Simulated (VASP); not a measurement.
Here is the system:

```xyz
3
Lattice="0.0000 2.5105 2.5105 2.5105 0.0000 2.5105 2.5105 2.5105 0.0000" Properties=species:S:1:pos:R:3 pbc="T T T"
Hf     0.0000     0.0000     0.0000
O      1.2552     1.2552     1.2552
O      3.7657     3.7657     3.7657
```

Computed with PBEsol GGA, VASP's PBE PAW potentials (set 64) (plane waves; VASP 6.6.1). Run with 600 eV cut-off, 10×10×10 Γ-centred mesh, Gaussian smearing of 0.050 eV, potentials Hf_pv O.

Unless said otherwise, spin-orbit coupling is left out, though it shifts the bands of the heavy elements here.

Each row applies one change to this cell, which was relaxed at other settings and keeps the small stress of the first row; at a fixed cut-off the stress holds a Pulay part, so it need not integrate to ΔE exactly. Stress is in GPa, positive when the cell is compressed; gaps are those on the k-mesh, and 0.00 means metallic.

| change | ΔE (meV/atom) | σxx | σyy | σzz | largest shear component, with its sign (GPa) | largest force (eV/Å) | gap (eV) |
|---|---|---|---|---|---|---|---|
| none | 0.0 | -0.34 | -0.34 | -0.34 | 0.00 | 0.000 | 3.75 |
| biaxial strain of +0.5 % in the xy plane | 1.1 | -3.78 | -3.78 | -1.40 | 0.00 | 0.000 | 3.68 |
| biaxial strain of -0.5 % in the xy plane | 1.2 | 3.26 | 3.26 | 0.79 | 0.00 | 0.000 | 3.75 |
| biaxial strain of +1.0 % in the xy plane | 4.4 | -7.08 | -7.08 | -2.37 | 0.00 | 0.000 | 3.62 |
| biaxial strain of -1.0 % in the xy plane | 4.9 | 7.03 | 7.03 | 2.01 | 0.00 | 0.000 | 3.75 |
| biaxial strain of +1.5 % in the xy plane | 9.9 | -10.22 | -10.22 | -3.28 | 0.00 | 0.000 | 3.55 |
| biaxial strain of -1.5 % in the xy plane | 11.0 | 10.96 | 10.96 | 3.33 | 0.00 | 0.000 | 3.75 |
| biaxial strain of +2.0 % in the xy plane | 17.5 | -13.23 | -13.23 | -4.12 | 0.00 | 0.000 | 3.48 |
| biaxial strain of -2.0 % in the xy plane | … | … | … | … | … | … | … |
| biaxial strain of +2.5 % in the xy plane | 27.1 | -16.10 | -16.10 | -4.89 | 0.00 | 0.000 | 3.42 |
| biaxial strain of -2.5 % in the xy plane | 31.1 | 19.38 | 19.38 | 6.24 | 0.00 | 0.000 | 3.65 |
| biaxial strain of +3.0 % in the xy plane | 38.7 | -18.84 | -18.84 | -5.60 | 0.00 | 0.000 | 3.34 |
| biaxial strain of -3.0 % in the xy plane | … | … | … | … | … | … | … |

### Question
Fill in the missing entries.

### Answer

- biaxial strain of -3.0 % in the xy plane, ΔE (meV/atom): 45.2
- biaxial strain of -3.0 % in the xy plane, σxx: 23.87
- biaxial strain of -3.0 % in the xy plane, σyy: 23.87
- biaxial strain of -3.0 % in the xy plane, σzz: 7.84
- biaxial strain of -3.0 % in the xy plane, largest shear component, with its sign (GPa): 0.00
- biaxial strain of -3.0 % in the xy plane, largest force (eV/Å): 0.000
- biaxial strain of -3.0 % in the xy plane, gap (eV): 3.60
- biaxial strain of -2.0 % in the xy plane, ΔE (meV/atom): 19.7
- biaxial strain of -2.0 % in the xy plane, σxx: 15.08
- biaxial strain of -2.0 % in the xy plane, σyy: 15.08
- biaxial strain of -2.0 % in the xy plane, σzz: 4.73
- biaxial strain of -2.0 % in the xy plane, largest shear component, with its sign (GPa): 0.00
- biaxial strain of -2.0 % in the xy plane, largest force (eV/Å): 0.000
- biaxial strain of -2.0 % in the xy plane, gap (eV): 3.70

Failed runs are left out, and for metals the shear rows, which the mesh's noise covers.

The compound is HfO2 in the fluorite structure, the high-temperature cubic form, which is unstable at 0 K; the monoclinic form is the stable one.
